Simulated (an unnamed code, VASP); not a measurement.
# Cross-check of SnTeS between VASP and the unnamed code

One calculation is typed for both programs; each brings its own data sets. How far apart do they land? The cell is taken from a series of runs on this material, whose earlier steps may have relaxed, scaled, displaced or heated it; both programs get it as it stands.

Method: plane waves, with VASP 6.6.1 beside it; PBE, in the unnamed code.

### Step 1. The starting structure

The cell holds 3 atoms: 1 Sn, 1 S and 1 Te. Its edges and angles: a = 3.973 Å, b = 3.973 Å, c = 30.000 Å, α = 90.0°, β = 90.0°, γ = 120.0°. Vacuum lies along c.

As a file:

```xyz
3
Lattice="3.9730 0.0000 0.0000 -1.9865 3.4407 0.0000 0.0000 0.0000 30.0000" Properties=species:S:1:pos:R:3
Sn    0.0000    0.0000   10.1132
S     0.0000    2.2938   11.5164
Te    1.9865    1.1469    8.2704
```

### Step 2. VASP: zone-centre phonons, PBE, pair 1

Second derivatives magnify differences that forces hide, and they need a tight electronic threshold.

Lines of VASP's logs that name or quote its potential files are left out.

INCAR reads:

```
SYSTEM = SnTeS
PREC = Accurate
ENCUT = 500
EDIFF = 1E-08
NELM = 120
ISMEAR = 1
SIGMA = 0.2
LREAL = .FALSE.
ALGO = Normal
GGA = PE
NBANDS = 19
LORBIT = 11
LWAVE = .FALSE.
LCHARG = .FALSE.
ISIF = 2
IBRION = 8
LASPH = .TRUE.
GGA_COMPAT = .FALSE.
NELMDL = -8
KPAR = 2
```

POSCAR reads:

```
SnTeS
1.0
    3.9729930666      0.0000000000      0.0000000000
   -1.9864965333      3.4407129248      0.0000000000
    0.0000000000      0.0000000000     30.0000000000
Sn S Te
1 1 1
Direct
    0.0000000000      0.0000000000      0.3371082242
    0.3333333333      0.6666666667      0.3838791478
    0.6666666667      0.3333333333      0.2756792946
```

KPOINTS reads:

```
Automatic mesh
0
Gamma
12 12 1
0 0 0
```

The projector-augmented-wave data sets are Sn_d, S and Te (PBE family, release 64).

Run with:

```bash
$ mpirun -np 2 vasp_std
```

Numbers of over 12 decimals in the logs are rounded to 6 here.

What it wrote:

```text
[banner, memory and clock lines left out]
running    2 mpi-ranks, on    1 nodes
 distrk:  each k-point on    1 cores,    2 groups
 distr:  one band on    1 cores,    1 groups

 POSCAR found type information on POSCAR SnS Te
 POSCAR found :  3 types and       3 ions
 LDA part: xc-table for (Slater+PW92), standard interpolation
 POSCAR, INCAR and KPOINTS ok, starting setup
 FFT: planning ... GRIDC
 FFT: planning ... GRID_SOFT
 FFT: planning ... GRID
 WAVECAR not read
 entering main loop
       N       E                     dE             d eps       ncg     rms          rms(c)
DAV:   1     0.167629714988E+03    0.16763E+03   -0.10023E+04   874   0.968E+02
DAV:   2     0.766318780226E+01   -0.15997E+03   -0.15678E+03   979   0.210E+02
DAV:   3    -0.112030942854E+02   -0.18866E+02   -0.18786E+02   934   0.829E+01
DAV:   4    -0.118582570383E+02   -0.65516E+00   -0.65316E+00  1055   0.184E+01
DAV:   5    -0.118737552767E+02   -0.15498E-01   -0.15497E-01  1100   0.261E+00
DAV:   6    -0.118738982798E+02   -0.14300E-03   -0.14300E-03  1051   0.235E-01
DAV:   7    -0.118739051924E+02   -0.69126E-05   -0.69124E-05  1135   0.452E-02
DAV:   8    -0.118739052858E+02   -0.93466E-07   -0.93832E-07  1054   0.547E-03    0.691E+00
DAV:   9    -0.115271957484E+02    0.34671E+00   -0.14545E+00   936   0.835E+00    0.459E+00
DAV:  10    -0.115280566342E+02   -0.86089E-03   -0.57225E-01   784   0.401E+00    0.174E+00
DAV:  11    -0.115161333995E+02    0.11923E-01   -0.15763E-01   867   0.190E+00    0.434E-01
DAV:  12    -0.115149149084E+02    0.12185E-02   -0.88027E-03   914   0.730E-01    0.343E-01
DAV:  13    -0.115149420256E+02   -0.27117E-04   -0.33597E-03   938   0.260E-01    0.191E-01
DAV:  14    -0.115148755938E+02    0.66432E-04   -0.17462E-03   950   0.216E-01    0.909E-02
[...]
DAV:  26    -0.115150307668E+02   -0.50261E-06   -0.20288E-08   830   0.687E-04    0.986E-04
DAV:  27    -0.115150311323E+02   -0.36555E-06   -0.49992E-09   792   0.296E-04    0.345E-04
DAV:  28    -0.115150315566E+02   -0.42421E-06   -0.36579E-09   750   0.238E-04    0.132E-04
DAV:  29    -0.115150317303E+02   -0.17371E-06   -0.89413E-10   778   0.126E-04    0.766E-05
DAV:  30    -0.115150318247E+02   -0.94393E-07   -0.43576E-10   667   0.867E-05    0.641E-05
DAV:  31    -0.115150318532E+02   -0.28557E-07    0.31641E-10   796   0.418E-05    0.432E-05
DAV:  32    -0.115150318708E+02   -0.17602E-07    0.36849E-10   694   0.326E-05    0.205E-05
DAV:  33    -0.115150318755E+02   -0.47075E-08    0.39993E-10   667   0.230E-05
   1 F= -.11515032E+02 E0= -.11514687E+02  d E =-.103408E-02
 Linear response reoptimize wavefunctions to high precision
DAV:   1    -0.115150318783E+02   -0.27344E-08    0.42490E-10   727   0.119E-05
DAV:   2    -0.115150318783E+02   -0.34561E-10    0.42857E-10   514   0.458E-06
 Linear response DOF=           6
 Linear response progress:
  Degree of freedom:   1/  6
       N       E                     dE             d eps       ncg     rms          rms(c)
RMM:   1    -0.209558371716E+00   -0.20956E+00    0.64657E-01  3304   0.129E+01
RMM:   2    -0.215059879221E+00   -0.55015E-02   -0.14959E-02  5117   0.904E-01    0.919E-02
RMM:   3    -0.214947923985E+00    0.11196E-03   -0.13068E-03  5621   0.253E-01    0.497E-02
RMM:   4    -0.214681070028E+00    0.26685E-03   -0.13994E-04  5674   0.841E-02    0.214E-02
RMM:   5    -0.214563878257E+00    0.11719E-03   -0.21559E-05  5614   0.347E-02    0.598E-03
RMM:   6    -0.214568129594E+00   -0.42513E-05   -0.36372E-06  6276   0.132E-02    0.265E-03
RMM:   7    -0.214575776446E+00   -0.76469E-05   -0.44387E-07  6213   0.510E-03    0.576E-04
RMM:   8    -0.214578498557E+00   -0.27221E-05    0.86741E-08  6312   0.215E-03    0.135E-04
RMM:   9    -0.214579563557E+00   -0.10650E-05    0.83093E-08  6351   0.932E-04    0.511E-05
RMM:  10    -0.214579518270E+00    0.45287E-07    0.25640E-08  6454   0.440E-04    0.181E-05
RMM:  11    -0.214579523398E+00   -0.51277E-08    0.18180E-08  6434   0.212E-04    0.135E-05
 first order change of Fermi-energy  -0.31037E-04
 force on displaced ion       1 direction 1 :  -2.862  -0.000   0.000
 Linear response progress:
  Degree of freedom:   2/  6
       N       E                     dE             d eps       ncg     rms          rms(c)
RMM:   1    -0.234338951552E+00   -0.23434E+00    0.67675E-01   847   0.132E+01
RMM:   2    -0.239073757710E+00   -0.47348E-02   -0.17366E-02  1323   0.923E-01    0.135E-01
RMM:   3    -0.238206118868E+00    0.86764E-03   -0.17325E-03  1489   0.276E-01    0.857E-02
RMM:   4    -0.237852106156E+00    0.35401E-03   -0.28098E-04  1433   0.110E-01    0.526E-02
RMM:   5    -0.237416078196E+00    0.43603E-03   -0.76578E-05  1484   0.589E-02    0.172E-02
RMM:   6    -0.237409389234E+00    0.66890E-05   -0.12027E-05  1620   0.226E-02    0.872E-03
RMM:   7    -0.237470973941E+00   -0.61585E-04   -0.25301E-06  1498   0.983E-03    0.251E-03
RMM:   8    -0.237469452311E+00    0.15216E-05   -0.37696E-07  1535   0.407E-03    0.127E-03
RMM:   9    -0.237476040427E+00   -0.65881E-05   -0.29662E-07  1487   0.193E-03    0.186E-04
RMM:  10    -0.237475630549E+00    0.40988E-06    0.11694E-07  1648   0.900E-04    0.121E-04
RMM:  11    -0.237477056878E+00   -0.14263E-05    0.16569E-07  1539   0.495E-04    0.792E-05
RMM:  12    -0.237477649150E+00   -0.59227E-06    0.62878E-08  1468   0.356E-04    0.808E-05
[...]
Linear response progress:
  Degree of freedom:   3/  6
       N       E                     dE             d eps       ncg     rms          rms(c)
RMM:   1    -0.103731561256E+00   -0.10373E+00    0.38832E-02  6590   0.178E+00
RMM:   2    -0.102588501418E+00    0.11431E-02   -0.35824E-03  5187   0.337E-01    0.119E-01
RMM:   3    -0.102896288307E+00   -0.30779E-03   -0.29832E-04  5363   0.102E-01    0.551E-02
RMM:   4    -0.103226701266E+00   -0.33041E-03   -0.86441E-05  5571   0.500E-02    0.130E-02
RMM:   5    -0.103267494125E+00   -0.40793E-04   -0.50443E-06  5799   0.147E-02    0.550E-03
RMM:   6    -0.103257437641E+00    0.10056E-04   -0.46761E-07  5869   0.446E-03    0.244E-03
RMM:   7    -0.103271385877E+00   -0.13948E-04   -0.35843E-07  5577   0.201E-03    0.250E-04
RMM:   8    -0.103270907563E+00    0.47831E-06    0.83811E-08  6267   0.563E-04    0.996E-05
RMM:   9    -0.103270203780E+00    0.70378E-06    0.51624E-07  5866   0.211E-04    0.396E-05
RMM:  10    -0.103270563486E+00   -0.35971E-06   -0.60682E-07  6296   0.831E-05    0.207E-05
RMM:  11    -0.103270806528E+00   -0.24304E-06    0.19539E-07  5908   0.364E-05    0.162E-05
RMM:  12    -0.103270785988E+00    0.20540E-07    0.36866E-07  5818   0.183E-05    0.236E-06
RMM:  13    -0.103270774438E+00    0.11550E-07   -0.39752E-08  6230   0.620E-06    0.121E-06
RMM:  14    -0.103270780810E+00   -0.63717E-08   -0.44161E-08  4684   0.289E-06    0.401E-07
 first order change of Fermi-energy   0.66742E-04
 force on displaced ion       2 direction 1 :  -1.967  -0.001  -0.000
 Linear response progress:
  Degree of freedom:   4/  6
       N       E                     dE             d eps       ncg     rms          rms(c)
RMM:   1    -0.135738122982E+00   -0.13574E+00    0.34202E-02  1671   0.180E+00
RMM:   2    -0.133779508517E+00    0.19586E-02   -0.33557E-03  1375   0.304E-01    0.123E-01
RMM:   3    -0.133573998200E+00    0.20551E-03   -0.30682E-04  1405   0.104E-01    0.629E-02
RMM:   4    -0.133585273448E+00   -0.11275E-04   -0.11783E-04  1330   0.556E-02    0.417E-02
RMM:   5    -0.133585741202E+00   -0.46775E-06   -0.30906E-05  1421   0.318E-02    0.139E-02
RMM:   6    -0.133572942827E+00    0.12798E-04   -0.27384E-06  1478   0.105E-02    0.379E-03
RMM:   7    -0.133567347074E+00    0.55958E-05   -0.43404E-07  1400   0.361E-03    0.120E-03
RMM:   8    -0.133570247999E+00   -0.29009E-05   -0.95920E-08  1399   0.176E-03    0.376E-04
RMM:   9    -0.133570058839E+00    0.18916E-06   -0.53670E-08  1540   0.566E-04    0.151E-04
RMM:  10    -0.133569245177E+00    0.81366E-06   -0.27799E-07  1399   0.399E-04    0.851E-05
RMM:  11    -0.133569489025E+00   -0.24385E-06    0.27027E-08  1542   0.163E-04    0.497E-05
RMM:  12    -0.133570054988E+00   -0.56596E-06   -0.29177E-07  1394   0.268E-04    0.492E-05
RMM:  13    -0.133570141826E+00   -0.86838E-07    0.25258E-07  1513   0.919E-05    0.178E-05
RMM:  14    -0.133570315103E+00   -0.17328E-06    0.12598E-08  1493   0.120E-04    0.158E-05
RMM:  15    -0.133570391758E+00   -0.76655E-07   -0.25440E-08  1549   0.356E-05    0.596E-06
RMM:  16    -0.133570470011E+00   -0.78253E-07    0.95695E-08  1453   0.345E-05    0.597E-06
RMM:  17    -0.133570450779E+00    0.19232E-07   -0.60594E-08  1501   0.143E-05    0.188E-06
RMM:  18    -0.133570463675E+00   -0.12895E-07   -0.85547E-08  1493   0.100E-05    0.930E-07
RMM:  19    -0.133570471849E+00   -0.81742E-08    0.13470E-08  1364   0.649E-06    0.666E-07
 first order change of Fermi-energy  -0.52001E+00
 force on displaced ion       2 direction 3 :  -0.000   0.000  -7.125
 Linear response progress:
  Degree of freedom:   5/  6
       N       E                     dE             d eps       ncg     rms          rms(c)
RMM:   1    -0.433718082201E-01   -0.43372E-01    0.26446E-02  6356   0.881E-01
RMM:   2    -0.432547943878E-01    0.11701E-03   -0.18259E-03  5032   0.223E-01    0.616E-02
RMM:   3    -0.433765687367E-01   -0.12177E-03   -0.12134E-04  5538   0.665E-02    0.383E-02
RMM:   4    -0.435317189777E-01   -0.15515E-03   -0.23557E-05  5560   0.313E-02    0.753E-03
RMM:   5    -0.435563087999E-01   -0.24590E-04   -0.14775E-06  6018   0.854E-03    0.288E-03
RMM:   6    -0.435557257719E-01    0.58303E-06   -0.31346E-07  5564   0.329E-03    0.449E-04
RMM:   7    -0.435574674465E-01   -0.17417E-05    0.48245E-08  5975   0.913E-04    0.237E-04
RMM:   8    -0.435580922481E-01   -0.62480E-06    0.11226E-07  5774   0.349E-04    0.370E-05
RMM:   9    -0.435580923741E-01   -0.12595E-09    0.98280E-08  6375   0.103E-04    0.208E-05
 first order change of Fermi-energy  -0.58401E-04
 force on displaced ion       3 direction 1 :  -1.839  -0.000   0.000
 Linear response progress:
  Degree of freedom:   6/  6
       N       E                     dE             d eps       ncg     rms          rms(c)
RMM:   1    -0.760758613244E-01   -0.76076E-01    0.40738E-02  1626   0.998E-01
RMM:   2    -0.756342393493E-01    0.44162E-03   -0.18867E-03  1374   0.217E-01    0.930E-02
RMM:   3    -0.755253453582E-01    0.10889E-03   -0.18051E-04  1347   0.744E-02    0.613E-02
RMM:   4    -0.756267493408E-01   -0.10140E-03   -0.52268E-05  1302   0.372E-02    0.316E-02
RMM:   5    -0.756117427906E-01    0.15007E-04   -0.13055E-05  1430   0.210E-02    0.121E-02
RMM:   6    -0.756081952187E-01    0.35476E-05   -0.11143E-06  1344   0.693E-03    0.749E-03
RMM:   7    -0.756058761657E-01    0.23191E-05   -0.43877E-07  1409   0.414E-03    0.142E-03
RMM:   8    -0.756077852375E-01   -0.19091E-05    0.23386E-08  1453   0.112E-03    0.488E-04
RMM:   9    -0.756101338924E-01   -0.23487E-05    0.16973E-07  1392   0.729E-04    0.181E-04
RMM:  10    -0.756108323183E-01   -0.69843E-06    0.21189E-08  1495   0.304E-04    0.124E-04
RMM:  11    -0.756119379101E-01   -0.11056E-05    0.10972E-07  1352   0.431E-04    0.801E-05
RMM:  12    -0.756120436949E-01   -0.10578E-06   -0.48956E-07  1606   0.149E-04    0.403E-05
RMM:  13    -0.756124559566E-01   -0.41226E-06   -0.13020E-07  1418   0.169E-04    0.201E-05
RMM:  14    -0.756124636469E-01   -0.76903E-08    0.13048E-07  1427   0.777E-05    0.190E-05
RMM:  15    -0.756125081331E-01   -0.44486E-07   -0.11417E-07  1486   0.788E-05    0.854E-06
RMM:  16    -0.756125204212E-01   -0.12288E-07    0.32313E-08  1561   0.277E-05    0.477E-06
RMM:  17    -0.756125270700E-01   -0.66487E-08   -0.17489E-08  1445   0.381E-05    0.312E-06
 first order change of Fermi-energy  -0.87392E+00
 force on displaced ion       3 direction 3 :   0.000  -0.000  -4.737
 Linear response finished
```

OUTCAR, selected parts (step 2):

```text
ion  position               nearest neighbor table
   1  0.000  0.000  0.337-   2 2.69   2 2.69   2 2.69   3 2.94   3 2.94   3 2.94
   2  0.333  0.667  0.384-   1 2.69   1 2.69   1 2.69
   3  0.667  0.333  0.276-   1 2.94   1 2.94   1 2.94

  LATTYP: Found a hexagonal cell.
 ALAT       =     3.9729930666
 C/A-ratio  =     7.5509822185

 Subroutine GETGRP returns: Found  6 space group operations
 (whereof  6 operations were pure point group operations)

The static configuration has the point symmetry C_3v.

 Found     19 irreducible k-points:

   k-points           NKPTS =     19   k-points in BZ     NKDIM =     19   number of bands    NBANDS=     19

   dimension x,y,z NGX =    30 NGY =   30 NGZ =  224
   dimension x,y,z NGXF=    60 NGYF=   60 NGZF=  448

   ENCUT  =  500.0 eV  36.75 Ry    6.06 a.u.   7.24  7.24 54.70*2*pi/ulx,y,z

   NELECT =      26.0000    total number of electrons

 k-points in reciprocal lattice and weights: Automatic mesh
   0.00000000  0.00000000  0.00000000       0.007
   0.08333333 -0.00000000  0.00000000       0.042
   0.16666667  0.00000000  0.00000000       0.042
   0.25000000  0.00000000  0.00000000       0.042
   0.33333333 -0.00000000  0.00000000       0.042
   0.41666667  0.00000000  0.00000000       0.042
   0.50000000  0.00000000  0.00000000       0.021
   0.08333333  0.08333333  0.00000000       0.042
   0.16666667  0.08333333  0.00000000       0.083
[...]
0.33333333  0.25000000  0.00000000       0.083
   0.33333333  0.33333333  0.00000000       0.014

 average (electrostatic) potential at core
       1-110.5099       2 -94.5674       3 -97.0963

  Total       -0.9335263     -0.9335263      0.0027339      0.0000000      0.0000000      0.0000000
  in kB       -3.6471165     -3.6471165      0.0106807      0.0000000      0.0000000      0.0000000
  external PRESSURE =      -2.4278508 kB  Pullay stress =       0.0000000 kB

  energy-cutoff  :      500.00
  volume of cell :      410.10
      direct lattice vectors                 reciprocal lattice vectors
     3.972993067  0.000000000  0.000000000     0.251699407  0.145318721  0.000000000
    -1.986496533  3.440712925  0.000000000     0.000000000  0.290637441  0.000000000
     0.000000000  0.000000000 30.000000000     0.000000000  0.000000000  0.033333333

 POSITION                                       TOTAL-FORCE (eV/Angst)
 -----------------------------------------------------------------------------------
      0.00000      0.00000     10.11325        -0.000000      0.000000     -0.002491
     -0.00000      2.29381     11.51637        -0.000000     -0.000000      0.008537
      1.98650      1.14690      8.27038         0.000000     -0.000000     -0.006046
 -----------------------------------------------------------------------------------
    total drift:                               -0.000000     -0.000000     -0.000283

 Eigenvectors and eigenvalues of the dynamical matrix
 ----------------------------------------------------

   1 f  =    8.194046 THz    51.484711 2PiTHz  273.323962 cm-1    33.887837 meV
             X         Y         Z           dx          dy          dz
      0.000000  0.000000 10.113247     0.000000   -0.000000   -0.465221
     -0.000000  2.293809 11.516374     0.000000   -0.000000    0.885184
      1.986497  1.146904  8.270379    -0.000000    0.000000    0.004191

   2 f  =    4.236199 THz    26.616822 2PiTHz  141.304384 cm-1    17.519503 meV
             X         Y         Z           dx          dy          dz
      0.000000  0.000000 10.113247     0.000004    0.438453   -0.000000
     -0.000000  2.293809 11.516374    -0.000009   -0.898402   -0.000000
      1.986497  1.146904  8.270379     0.000000    0.025137    0.000000

   3 f  =    4.236199 THz    26.616822 2PiTHz  141.304384 cm-1    17.519503 meV
             X         Y         Z           dx          dy          dz
      0.000000  0.000000 10.113247     0.438453   -0.000004   -0.000000
     -0.000000  2.293809 11.516374    -0.898402    0.000009    0.000000
      1.986497  1.146904  8.270379     0.025137   -0.000000    0.000000

   4 f  =    4.094702 THz    25.727768 2PiTHz  136.584541 cm-1    16.934317 meV
             X         Y         Z           dx          dy          dz
      0.000000  0.000000 10.113247     0.000000    0.000000    0.598261
     -0.000000  2.293809 11.516374    -0.000000   -0.000000    0.317907
      1.986497  1.146904  8.270379    -0.000000   -0.000000   -0.735540

   5 f  =    2.541168 THz    15.966628 2PiTHz   84.764231 cm-1    10.509420 meV
             X         Y         Z           dx          dy          dz
      0.000000  0.000000 10.113247    -0.000001    0.614909    0.000000
     -0.000000  2.293809 11.516374    -0.000001    0.279466    0.000000
      1.986497  1.146904  8.270379     0.000001   -0.737418    0.000000

   6 f  =    2.541168 THz    15.966628 2PiTHz   84.764231 cm-1    10.509420 meV
             X         Y         Z           dx          dy          dz
      0.000000  0.000000 10.113247     0.614909    0.000001   -0.000000
     -0.000000  2.293809 11.516374     0.279466    0.000001    0.000000
      1.986497  1.146904  8.270379    -0.737418   -0.000001    0.000000

   7 f/i=    0.005002 THz     0.031429 2PiTHz    0.166854 cm-1     0.020687 meV
             X         Y         Z           dx          dy          dz
      0.000000  0.000000 10.113247     0.000000    0.000000   -0.652421
     -0.000000  2.293809 11.516374     0.000000    0.000000   -0.339682
      1.986497  1.146904  8.270379     0.000000    0.000000   -0.677469

   8 f/i=    0.009864 THz     0.061975 2PiTHz    0.329017 cm-1     0.040793 meV
             X         Y         Z           dx          dy          dz
      0.000000  0.000000 10.113247    -0.540534    0.370767    0.000000
     -0.000000  2.293809 11.516374    -0.279374    0.191630    0.000000
      1.986497  1.146904  8.270379    -0.556611    0.381794    0.000000

   9 f/i=    0.009864 THz     0.061975 2PiTHz    0.329017 cm-1     0.040793 meV
             X         Y         Z           dx          dy          dz
      0.000000  0.000000 10.113247    -0.370767   -0.540534   -0.000000
     -0.000000  2.293809 11.516374    -0.191630   -0.279374   -0.000000
      1.986497  1.146904  8.270379    -0.381794   -0.556611   -0.000000

 ELASTIC MODULI CONTR FROM IONIC RELAXATION (kBar)
 Direction    XX          YY          ZZ          XY          YZ          ZX
 --------------------------------------------------------------------------------
 XX         -57.9710    -29.4958    -73.4089     -0.0000      7.9058      0.0000
 YY         -29.4958    -57.9710    -73.4089     -0.0000     -7.9058      0.0000
 ZZ         -73.4089    -73.4089   -135.1300     -0.0000     -0.0000      0.0000
 XY          -0.0000     -0.0000     -0.0000    -14.2376     -0.0000     16.0575
 YZ           7.9058     -7.9058     -0.0000     -0.0000    -22.5890      0.0000
 ZX           0.0000      0.0000      0.0000     16.0575      0.0000    -69.9869
 --------------------------------------------------------------------------------
```

(Part 1 of 2 ends here.)

[Lines on the potential files, build, host, timing and source positions are cut from VASP's logs without a mark.]

[Logs are printed without paths, hosts, clocks, repeated set-up lines and the standing remarks that a program may print on its own settings, such as how far it seeks lower states.]

[Hosts, paths, dates, database ids (printed as entryN), source tags and the programs' standing remarks are cut or masked in the printed files.]

[VASP runs that did not converge can be left out without a line of their own.]
